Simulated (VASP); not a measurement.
Level of theory: LDA (Ceperley-Alder, Perdew-Zunger), VASP's LDA PAW potentials (set 64) (plane waves; VASP 6.6.1).

The input files of a VASP run:

**POSCAR**
```
HgS
1.0
  0.0000000000   2.9149292130   2.9149292130
  2.9149292130   0.0000000000   2.9149292130
  2.9149292130   2.9149292130   0.0000000000
Hg S
1 1
Cartesian
  0.0000000000   0.0000000000   0.0000000000
  1.4574646065   1.4574646065   1.4574646065
```

INCAR:
```
SYSTEM = HgS
PREC = Accurate; ENCUT = 400; LREAL = .False.
LASPH = .True.; ICHARG = 11
EDIFF = 1E-7; NELM = 100; ALGO = Normal
LMAXMIX = 6
ISMEAR = 0; SIGMA = 0.05
LWAVE = .False.; LCHARG = .False.; LORBIT = 11
```

### KPOINTS
```
k-points along high-symmetry lines
15
Line-mode
Reciprocal
  0.000000   0.000000   0.000000 ! GAMMA
 -0.500000  -0.500000   0.000000 ! X

 -0.500000  -0.500000   0.000000 ! X
 -0.375000  -0.375000   0.250000 ! U

 -0.375000  -0.000000   0.375000 ! K
  0.000000   0.000000   0.000000 ! GAMMA

  0.000000   0.000000   0.000000 ! GAMMA
 -0.000000  -0.000000   0.500000 ! L

 -0.000000  -0.000000   0.500000 ! L
 -0.500000  -0.250000   0.250000 ! W

 -0.500000  -0.250000   0.250000 ! W
 -0.500000  -0.500000   0.000000 ! X
```

POTCAR, in this order: Hg S (LDA.64 set). Program: vasp_std. Read from the step before: CHGCAR.

Output

File OSZICAR:
```
       N       E                     dE             d eps       ncg     rms          rms(c)
DAV:   1     0.961001078611E+02    0.96100E+02   -0.79174E+03  2412   0.102E+03
DAV:   2    -0.150228426043E+01   -0.97602E+02   -0.93703E+02  2755   0.266E+02
DAV:   3    -0.512733211430E+01   -0.36250E+01   -0.36038E+01  2705   0.522E+01
DAV:   4    -0.515309161485E+01   -0.25760E-01   -0.25751E-01  2725   0.450E+00
DAV:   5    -0.515344734977E+01   -0.35573E-03   -0.35573E-03  2750   0.513E-01
DAV:   6    -0.515345436989E+01   -0.70201E-05   -0.70201E-05  2800   0.681E-02
DAV:   7    -0.515345453711E+01   -0.16723E-06   -0.16702E-06  2750   0.993E-03
DAV:   8    -0.515345454131E+01   -0.41989E-08   -0.40989E-08  1947   0.152E-03
   1 F= -.51534545E+01 E0= -.51518576E+01  d E =-.319391E-02
```

**OUTCAR**
```
 val. band max:        2.0759564368   @ k =   0.0000   0.0000   0.0000

 cond. band min:       2.2003294695   @ k =   0.0000   0.0000   0.0357



 k-point     1 :       0.0000    0.0000    0.0000
  band No.  band energies     occupation
      1     -11.2768      2.00000
      2      -5.1655      2.00000
      3      -5.1655      2.00000
      4      -5.1655      2.00000
      5      -4.2286      2.00000
      6      -4.2286      2.00000
      7       1.4678      2.00000
      8       2.0760      1.47997
      9       2.0760      1.47997
     10       2.0760      1.47996
     11       7.9361      0.00000
     12       7.9361      0.00000
     13       7.9361      0.00000

 k-point     2 :      -0.0357   -0.0357    0.0000
  band No.  band energies     occupation
      1     -11.2677      2.00000
      2      -5.1672      2.00000
      3      -5.1594      2.00000
      4      -5.1594      2.00000
      5      -4.2318      2.00000
      6      -4.2266      2.00000
      7       1.2891      2.00000
      8       2.0391      1.90826
      9       2.0391      1.90826
     10       2.2637      0.00000
     11       7.8354      0.00000
     12       7.9770      0.00000
     13       7.9770      0.00000

 k-point     3 :      -0.0714   -0.0714    0.0000
  band No.  band energies     occupation
      1     -11.2408      2.00000
      2      -5.1718      2.00000
      3      -5.1410      2.00000
      4      -5.1410      2.00000
      5      -4.2409      2.00000
      6      -4.2206      2.00000
      7       0.9691      2.00000
      8       1.9323      2.00000
      9       1.9323      2.00000
     10       2.6091      0.00000
     11       7.5750      0.00000
     12       8.0968      0.00000
     13       8.0968      0.00000

 k-point     4 :      -0.1071   -0.1071    0.0000
  band No.  band energies     occupation
      1     -11.1971      2.00000
      2      -5.1777      2.00000
      3      -5.1108      2.00000
      4      -5.1108      2.00000
...
```

The density is held fixed in this step, so its total energy and stress have no physical meaning. Unless said otherwise, spin-orbit coupling is left out, though it shifts the bands of the heavy elements here.

The compound is HgS in the zinc blende structure, metacinnabar; cinnabar is the stable form. It was relaxed first.
